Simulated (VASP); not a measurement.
Calculation: PBE GGA, VASP's PBE PAW potentials (set 64) (plane waves; VASP).

A VASP calculation is set up with these files.

### INCAR
```
# general
SYSTEM   =  EuS
PREC     =  Accurate
ENCUT    =  400
LREAL    =  .FALSE.   # projection in real space or not
LASPH    =  .TRUE.   # aspherical one-centre terms

# electronic loop
EDIFF    =  1E-6   # SCF stop (eV)
NELM     =  100   # most electronic steps
ALGO     =  Normal   # blocked Davidson
LMAXMIX  =  6

# smearing
ISMEAR   =  0
SIGMA    =  0.05   # width (eV)

# functional
GGA      =  PE   # PBE

# ions
ISIF     =  2

# output
LWAVE    =  .FALSE.
LCHARG   =  .FALSE.
```

File POSCAR:
```
EuS
4.3058560
  0.0000000000   0.7071067867   0.7071067867
  0.7071067867   0.0000000000   0.7071067867
  0.7071067867   0.7071067867   0.0000000000
Eu S
1 1
Cart
  0.0000000000   0.0000000000   0.0000000000
  0.7071067867   0.7071067867   0.7071067867
```

KPOINTS:
```
Automatic mesh
0
gamma
  6 6 6
```

POTCAR, in this order: Eu_2 S (PBE.64 set). Program: vasp_std.

The 4f electrons are frozen in the core of the lanthanide potential, so 4f levels, which can set the real gap, and their magnetism are missing.

### Question
Predict the energy per atom (σ→0), pressure, band gap (on the k-mesh).

### Answer

| Property | Value |
|---|---|
| energy per atom (σ→0) | -508.5 kJ/mol of atoms |
| band gap (on the k-mesh) | 2.26 eV |
| pressure | -4.89 GPa |

File OSZICAR:
```
...
DAV:   7    -0.105327452640E+02   -0.11389E-01   -0.14709E-01   624   0.245E+00    0.335E+00
DAV:   8    -0.105405888647E+02   -0.78436E-02   -0.16929E-02   525   0.923E-01    0.212E-01
DAV:   9    -0.105410577382E+02   -0.46887E-03   -0.83278E-04   476   0.250E-01    0.129E-01
DAV:  10    -0.105414468694E+02   -0.38913E-03   -0.55541E-04   449   0.169E-01    0.700E-02
DAV:  11    -0.105414325206E+02    0.14349E-04   -0.92210E-05   576   0.589E-02    0.196E-02
DAV:  12    -0.105414338041E+02   -0.12835E-05   -0.37666E-06   447   0.161E-02    0.136E-02
DAV:  13    -0.105414334842E+02    0.31988E-06   -0.25107E-06   422   0.106E-02
   1 F= -.10541433E+02 E0= -.10541433E+02  d E =-.212643E-13
```

The compound is EuS in the rock salt structure. The cell was not relaxed at this level.
